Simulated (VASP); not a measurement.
Level of theory: PBE GGA, VASP's PBE PAW potentials (set 64) (plane waves; VASP).

A VASP calculation is set up with these files.

### INCAR
```
SYSTEM = Li
PREC = Normal
ENCUT = 500
EDIFF = 1E-8
NELM = 100
ALGO = Normal
LREAL = .FALSE.
LASPH = .TRUE.
ISMEAR = -1
SIGMA = 0.1
GGA = PE
LWAVE = .TRUE.
LCHARG = .FALSE.
```

### KPOINTS
```
Automatic mesh
0
Gamma
  8 8 8
0 0 0
```

### POSCAR
```
Li
1
   -1.7450000000     1.7450000000     1.7450000000
    1.7450000000    -1.7450000000     1.7450000000
    1.7450000000     1.7450000000    -1.7450000000
Li
1
Direct
  0.0000000000   0.0000000000   0.0000000000
```

POTCAR, in this order: Li_sv_GW (PBE.64 set). Program: vasp_std.

Output

OSZICAR:
```
       N       E                     dE             d eps       ncg     rms          rms(c)
DAV:   1    -0.835320031242E+00   -0.83532E+00   -0.63279E+02   295   0.309E+02
DAV:   2    -0.367748178443E+01   -0.28422E+01   -0.28034E+01   405   0.731E+01
DAV:   3    -0.368927778853E+01   -0.11796E-01   -0.11795E-01   345   0.432E+00
DAV:   4    -0.368936571268E+01   -0.87924E-04   -0.87924E-04   365   0.368E-01
DAV:   5    -0.368936683103E+01   -0.11183E-05   -0.11184E-05   330   0.304E-02    0.106E+01
DAV:   6    -0.368685956488E+01    0.25073E-02   -0.35033E-04   320   0.484E-01    0.639E+00
DAV:   7    -0.368567694768E+01    0.11826E-02   -0.71128E-04   325   0.651E-01    0.208E-02
DAV:   8    -0.368565642843E+01    0.20519E-04   -0.13606E-05   360   0.707E-02    0.106E-02
DAV:   9    -0.368565077001E+01    0.56584E-05   -0.61894E-06   305   0.465E-02    0.286E-03
DAV:  10    -0.368565083921E+01   -0.69203E-07   -0.35080E-07   315   0.151E-02    0.124E-03
DAV:  11    -0.368565089244E+01   -0.53232E-07   -0.13885E-09   200   0.486E-04    0.869E-05
DAV:  12    -0.368565088160E+01    0.10836E-07   -0.29087E-10   145   0.418E-04    0.782E-05
DAV:  13    -0.368565088479E+01   -0.31902E-08   -0.32412E-11   145   0.111E-04
   1 F= -.36856509E+01 E0= -.36748244E+01  d E =-.216529E-01
```

**OUTCAR**
```
------------------------ aborting loop because EDIFF is reached ----------------------------------------
  FORCE on cell =-STRESS in cart. coord.  units (eV):
  Direction    XX          YY          ZZ          XY          YZ          ZX
  --------------------------------------------------------------------------------------
  Total       -0.2190950     -0.2190950     -0.2190950      0.0000000      0.0000000      0.0000000
  in kB      -16.5156920    -16.5156920    -16.5156920      0.0000000      0.0000000      0.0000000
  external PRESSURE =     -16.5156920 kB  Pullay stress =       0.0000000 kB
  volume of cell :       21.25
      direct lattice vectors                 reciprocal lattice vectors
    -1.745000000  1.745000000  1.745000000     0.000000000  0.286532951  0.286532951
     1.745000000 -1.745000000  1.745000000     0.286532951  0.000000000  0.286532951
     1.745000000  1.745000000 -1.745000000     0.286532951  0.286532951  0.000000000
 POSITION                                       TOTAL-FORCE (eV/Angst)
 -----------------------------------------------------------------------------------
      0.00000      0.00000      0.00000        -0.000000      0.000000      0.000000
 -----------------------------------------------------------------------------------
    total drift:                                0.000000      0.000000      0.000000
  FREE ENERGIE OF THE ION-ELECTRON SYSTEM (eV)
  ---------------------------------------------------
  free  energy   TOTEN  =        -3.6856508848 eV

  energy  without entropy=       -3.6639979476  energy(sigma->0) =       -3.67482442
```
(Selected blocks of OUTCAR.)

### OUTCAR
```
 val. band max:        0.0375951745   @ k =   0.2500   0.2500   0.0000

 cond. band min:       0.1689586497   @ k =   0.3750   0.1250   0.0000


 Fermi energy:         0.0916839402

 k-point     1 :       0.0000    0.0000    0.0000
  band No.  band energies     occupation
      1     -46.5250      2.00000
      2      -3.4345      2.00000
      3      14.1853      0.00000
      4      14.1854      0.00000
      5      14.1855      0.00000

 k-point     2 :       0.1250    0.0000    0.0000
  band No.  band energies     occupation
      1     -46.5216      2.00000
      2      -3.1431      2.00000
      3      12.2956      0.00000
      4      13.0529      0.00000
      5      13.7120      0.00000

 k-point     3 :       0.2500    0.0000    0.0000
  band No.  band energies     occupation
      1     -46.5157      2.00000
      2      -2.2706      2.00000
      3       8.4821      0.00000
      4      11.4864      0.00000
      5      12.6823      0.00000

 k-point     4 :       0.3750    0.0000    0.0000
  band No.  band energies     occupation
      1     -46.5099      2.00000
      2      -0.8661      1.99986
      3       5.0538      0.00000
      4      10.4512      0.00000
      5      11.8415      0.00000

 k-point     5 :       0.5000    0.0000    0.0000
  band No.  band energies     occupation
      1     -46.5064      2.00000
      2       0.3296      0.16953
      3       3.1643      0.00000
      4      10.0976      0.00000
      5      11.5364      0.00000

 k-point     6 :       0.1250    0.1250    0.0000
  band No.  band energies     occupation
      1     -46.5176      2.00000
      2      -2.5598      2.00000
      3      10.2816      0.00000
      4      10.7936      0.00000
      5      12.4091      0.00000

 k-point     7 :       0.2500    0.1250    0.0000
  band No.  band energies     occupation
      1     -46.5120      2.00000
      2      -1.4000      2.00000
      3       6.7446      0.00000
...
```

The crystal is Li in the bcc structure, a metal: the "val. band max" and "cond. band min" are only the levels on this mesh just below and above the Fermi energy, and the space between them is no band gap. The cell was not relaxed at this level. The k-mesh is coarse (spacing up to 0.32 per Å, 2π included), so the numbers may not be converged in it.
